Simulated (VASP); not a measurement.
Method: r2SCAN meta-GGA with spin-orbit coupling, VASP's PBE PAW potentials (set 64) (plane waves; VASP 6.6.1).

A VASP calculation is set up with these files.

### POSCAR
```
PtTe2
1
    2.0233782764    -3.5045935960     0.0000000000
    2.0233782764     3.5045935960    -0.0000000000
    0.0000000000     0.0000000000     5.4814861267
Te Pt
2 1
Direct
  0.3333330000   0.6666670000   0.2492843384
  0.6666670000   0.3333330000   0.7507156616
  1.0000000000   0.0000000000   0.0000000000
```

INCAR:
```
SYSTEM=PtTe2
PREC=Accurate; ENCUT=400; LREAL=.FALSE.
LASPH=.TRUE.
EDIFF=1E-6; NELM=100; ALGO=Normal
LMAXMIX=6; LMIXTAU=.TRUE.
ISMEAR=0; SIGMA=0.05
METAGGA=R2SCAN; GGA_COMPAT=.FALSE.
MAGMOM=9*0; LSORBIT=.TRUE.
LWAVE=.FALSE.; LCHARG=.FALSE.
```

**KPOINTS_OPT**
```
k-points along high-symmetry lines
5
Line-mode
Reciprocal
  0.000000   0.000000   0.000000 ! GAMMA
  0.500000   0.000000   0.000000 ! M

  0.500000   0.000000   0.000000 ! M
  0.333333   0.333333   0.000000 ! K

  0.333333   0.333333   0.000000 ! K
  0.000000   0.000000   0.000000 ! GAMMA

  0.000000   0.000000   0.000000 ! GAMMA
  0.000000   0.000000   0.500000 ! A

  0.000000   0.000000   0.500000 ! A
  0.500000   0.000000   0.500000 ! L

  0.500000   0.000000   0.500000 ! L
  0.333333   0.333333   0.500000 ! H

  0.333333   0.333333   0.500000 ! H
  0.000000   0.000000   0.500000 ! A

  0.500000   0.000000   0.500000 ! L
  0.500000   0.000000   0.000000 ! M

  0.333333   0.333333   0.500000 ! H
  0.333333   0.333333   0.000000 ! K
```

### KPOINTS
```
Regular mesh
0
G
  8 8 5
```

POTCAR, in this order: Te Pt (PBE.64 set). Program: vasp_ncl.

Output of the run:

### OUTCAR
```
 ion  position               nearest neighbor table
   1  0.333  0.667  0.249-   3 2.71   3 2.71   3 2.71   2 3.60   2 3.60   2 3.60   2 3.61   2 3.61
                             2 3.61
   2  0.667  0.333  0.751-   3 2.71   3 2.71   3 2.71   1 3.60   1 3.60   1 3.60   1 3.61   1 3.61
                             1 3.61
   3  0.000  0.000  0.000-   1 2.71   2 2.71   2 2.71   1 2.71   2 2.71   1 2.71
  LATTYP: Found a hexagonal cell.
 ALAT       =     4.0467562223
 C/A-ratio  =     1.3545382587
 Subroutine PRICEL returns:
 Original cell was already a primitive cell.
 Subroutine GETGRP returns: Found 12 space group operations
The static configuration has the point symmetry D_3d.
The dynamic configuration has the point symmetry D_3d.
The overall configuration has the point symmetry D_3d.
 Subroutine INISYM returns: Found 12 space group operations
 Subroutine IBZKPT returns following result:
 Found     40 irreducible k-points:

 Following reciprocal coordinates:
            Coordinates               Weight
  0.000000  0.000000  0.000000      1.000000
  0.125000  0.000000  0.000000      6.000000
  0.250000  0.000000  0.000000      6.000000
  0.375000  0.000000  0.000000      6.000000
  0.500000  0.000000  0.000000      3.000000
  0.125000  0.125000  0.000000      6.000000
  0.250000  0.125000  0.000000     12.000000
  0.375000  0.125000  0.000000     12.000000
  0.250000  0.250000  0.000000      6.000000
  0.375000  0.250000  0.000000      6.000000
  0.000000  0.000000  0.200000      2.000000
  0.125000  0.000000  0.200000      6.000000
  0.000000  0.125000  0.200000      6.000000
  0.250000  0.000000  0.200000      6.000000
  0.000000  0.250000  0.200000      6.000000
  0.375000  0.000000  0.200000      6.000000
  0.000000  0.375000  0.200000      6.000000
  0.500000  0.000000  0.200000      6.000000
  0.125000  0.125000  0.200000     12.000000
  0.250000  0.125000  0.200000     12.000000
 -0.125000  0.375000  0.200000     12.000000
  0.375000  0.125000  0.200000     12.000000
 -0.125000  0.500000  0.200000     12.000000
  0.250000  0.250000  0.200000     12.000000
  0.375000  0.250000  0.200000     12.000000
  0.000000  0.000000  0.400000      2.000000
  0.125000  0.000000  0.400000      6.000000
  0.000000  0.125000  0.400000      6.000000
  0.250000  0.000000  0.400000      6.000000
  0.000000  0.250000  0.400000      6.000000
  0.375000  0.000000  0.400000      6.000000
  0.000000  0.375000  0.400000      6.000000
  0.500000  0.000000  0.400000      6.000000
  0.125000  0.125000  0.400000     12.000000
  0.250000  0.125000  0.400000     12.000000
 -0.125000  0.375000  0.400000     12.000000
  0.375000  0.125000  0.400000     12.000000
 -0.125000  0.500000  0.400000     12.000000
  0.250000  0.250000  0.400000     12.000000
  0.375000  0.250000  0.400000     12.000000
   k-points           NKPTS =     40   k-points in BZ     NKDIM =     40   number of bands    NBANDS=     30
   number of dos      NEDOS =    301   number of ions     NIONS =      3
   total plane-waves  NPLWV =  28224
   dimension x,y,z NGX =    28 NGY =   28 NGZ =   36
   dimension x,y,z NGXF=    56 NGYF=   56 NGZF=   72
   ions per type =               2   1
   PREC   = accura    normal or accurate (medium, high low for compatibility)
   ISTART =      0    job   : 0-new  1-cont  2-samecut
   ICHARG =      2    charge: 1-file 2-atom 10-const
   ISPIN  =      1    spin polarized calculation?
   LNONCOLLINEAR =      T non collinear calculations
   LSORBIT =      T    spin-orbit coupling
   INIWAV =      1    electr: 0-lowe 1-rand  2-diag
   ENCUT  =  400.0 eV  29.40 Ry    5.42 a.u.   6.60  6.60  8.94*2*pi/ulx,y,z
...
```

OSZICAR:
```
       N       E                     dE             d eps       ncg     rms          rms(c)
DAV:   1     0.645602362027E+01    0.64560E+01   -0.79974E+03  2408   0.104E+03
DAV:   2    -0.103698577400E+03   -0.11015E+03   -0.10565E+03  2988   0.208E+02
DAV:   3    -0.109402149215E+03   -0.57036E+01   -0.55693E+01  2876   0.473E+01
DAV:   4    -0.109494492570E+03   -0.92343E-01   -0.92168E-01  2774   0.673E+00
DAV:   5    -0.109496672901E+03   -0.21803E-02   -0.21802E-02  2876   0.105E+00    0.135E+01
DAV:   6    -0.105081124929E+03    0.44155E+01   -0.41253E+00  2472   0.216E+01    0.102E+01
DAV:   7    -0.104026429867E+03    0.10547E+01   -0.73900E-01  2424   0.988E+00    0.508E+00
DAV:   8    -0.104065455444E+03   -0.39026E-01   -0.33940E-01  2564   0.385E+00    0.171E+00
DAV:   9    -0.104111561372E+03   -0.46106E-01   -0.51743E-02  2514   0.233E+00    0.751E-01
DAV:  10    -0.104152835734E+03   -0.41274E-01   -0.28345E-02  2598   0.131E+00    0.306E-01
DAV:  11    -0.104157914308E+03   -0.50786E-02   -0.41287E-03  2646   0.469E-01    0.186E-01
DAV:  12    -0.104157898104E+03    0.16204E-04   -0.16759E-04  2654   0.949E-02    0.126E-01
DAV:  13    -0.104157918173E+03   -0.20069E-04   -0.36827E-05  2690   0.541E-02    0.606E-02
DAV:  14    -0.104157956591E+03   -0.38419E-04   -0.93790E-05  2424   0.743E-02    0.146E-02
DAV:  15    -0.104157958383E+03   -0.17913E-05   -0.91308E-06  2496   0.264E-02    0.128E-02
DAV:  16    -0.104157959040E+03   -0.65721E-06   -0.17962E-06  2372   0.115E-02
   1 F= -.10415796E+03 E0= -.10415712E+03  d E =-.167236E-02  mag=    -0.0000    -0.0000    -0.0000
       N       E                     dE             ncg
       N       E                     dE             ncg
```

### OUTCAR
```
------------------------ aborting loop because EDIFF is reached ----------------------------------------
  FORCE on cell =-STRESS in cart. coord.  units (eV):
  Direction    XX          YY          ZZ          XY          YZ          ZX
  --------------------------------------------------------------------------------------
  Total        0.0815642      0.0815642      0.1439743      0.0000000     -0.0000000      0.0000000
  in kB        1.6809985      1.6809982      2.9672392      0.0000000     -0.0000000      0.0000000
  external PRESSURE =       2.1097453 kB  Pullay stress =       0.0000000 kB
  volume of cell :       77.74
      direct lattice vectors                 reciprocal lattice vectors
     2.023378276 -3.504593596  0.000000000     0.247111480 -0.142669895  0.000000000
     2.023378276  3.504593596  0.000000000     0.247111480  0.142669895  0.000000000
     0.000000000  0.000000000  5.481486127     0.000000000  0.000000000  0.182432278
 POSITION                                       TOTAL-FORCE (eV/Angst)
 -----------------------------------------------------------------------------------
      2.02338      1.16820      1.36645         0.000000      0.000000      0.008277
      2.02338     -1.16820      4.11504         0.000000      0.000000     -0.008277
      0.00000      0.00000      0.00000        -0.000000     -0.000000      0.000000
 -----------------------------------------------------------------------------------
    total drift:                                0.000000      0.000000     -0.000000
  FREE ENERGIE OF THE ION-ELECTRON SYSTEM (eV)
  ---------------------------------------------------
  free  energy   TOTEN  =      -104.1579590398 eV

  energy  without entropy=     -104.1562866753  energy(sigma->0) =     -104.15712286

 Ion:    1  E_soc:     -0.1877275

 Ion:    2  E_soc:     -0.1877275

 Ion:    3  E_soc:     -0.6505709
```
(Selected blocks of OUTCAR.)

### OUTCAR
```
 val. band max:        7.9266594014   @ k =   0.1250   0.1250   0.0000

 cond. band min:       7.9704394948   @ k =   0.2500   0.2500   0.0000


 Fermi energy:         7.9429322327

 k-point     1 :       0.0000    0.0000    0.0000
  band No.  band energies     occupation
      1      -6.4511      1.00000
      2      -6.4511      1.00000
      3      -3.3410      1.00000
      4      -3.3410      1.00000
      5       0.9927      1.00000
      6       0.9927      1.00000
      7       1.6713      1.00000
      8       1.6713      1.00000
      9       1.9332      1.00000
     10       1.9332      1.00000
     11       3.6421      1.00000
     12       3.6421      1.00000
     13       3.9849      1.00000
     14       3.9849      1.00000
     15       5.1247      1.00000
     16       5.1247      1.00000
     17       6.6909      1.00000
     18       6.6909      1.00000
     19       7.6624      1.00000
     20       7.6624      1.00000
     21       9.0288      0.00000
     22       9.0288      0.00000
     23       9.1060      0.00000
     24       9.1060      0.00000
     25       9.1750      0.00000
     26       9.1750      0.00000
     27      11.1935      0.00000
     28      11.1935      0.00000
     29      12.4070      0.00000
     30      12.4070      0.00000

 k-point     2 :       0.1250    0.0000    0.0000
  band No.  band energies     occupation
      1      -6.2779      1.00000
      2      -6.2779      1.00000
      3      -3.4104      1.00000
      4      -3.4104      1.00000
      5       1.1785      1.00000
      6       1.1785      1.00000
      7       1.7629      1.00000
      8       1.7629      1.00000
      9       2.0320      1.00000
     10       2.0320      1.00000
     11       3.5350      1.00000
     12       3.5350      1.00000
     13       3.8723      1.00000
     14       3.8723      1.00000
     15       4.8981      1.00000
     16       4.8981      1.00000
     17       6.1576      1.00000
     18       6.1576      1.00000
...
```

The compound is PtTe2 in the 1T layered structure. It was relaxed first, which changed the volume by +6 %.
